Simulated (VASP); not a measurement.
A convergence study with VASP on Zr (hcp): one setting is varied, all else stays as given below, so the limit is that of these other settings.

```
Zr
1.0
    1.61500    -2.79726     0.00000
    1.61500     2.79726     0.00000
    0.00000     0.00000     5.15000
Zr
2
Direct
  0.33333   0.66667   0.25000
  0.66667   0.33333   0.75000
```

Computed with PBEsol GGA, VASP's PBE PAW potentials (set 64) (plane waves; VASP 6.6.1). The tightest run used: 550 eV cut-off, 23×23×12 Γ-centred mesh, first-order Methfessel-Paxton smearing of 0.10 eV, potentials Zr_sv.

```tsv
setting	E (eV/atom)	pressure (GPa)	irreducible k-points
1×1×1 mesh	-7.6883	39.69	1
2×2×1 mesh	-9.4560	-7.00	2
3×3×2 mesh	-9.1176	-4.02	6
4×4×2 mesh	-9.0361	-2.39	8
5×5×3 mesh	-9.0720	-2.92	10
6×6×3 mesh	-9.0363	-2.77	14
7×7×4 mesh	-9.0693	-3.15	24
8×8×4 mesh	-9.0793	-2.84	30
9×9×5 mesh	-9.0751	-3.15	36
```

Task: These are the cheaper rows. Estimate the results at 23×23×12 mesh, and how far the last row shown lies from them.

Result: 
| quantity | tightest run | last row shown is off by |
|---|---|---|
| E (eV/atom) | -9.0734 | -0.0017 |
| pressure (GPa) | -3.21 | 0.07 |

The compound is Zr in the hcp structure. The cell was not relaxed at this level.
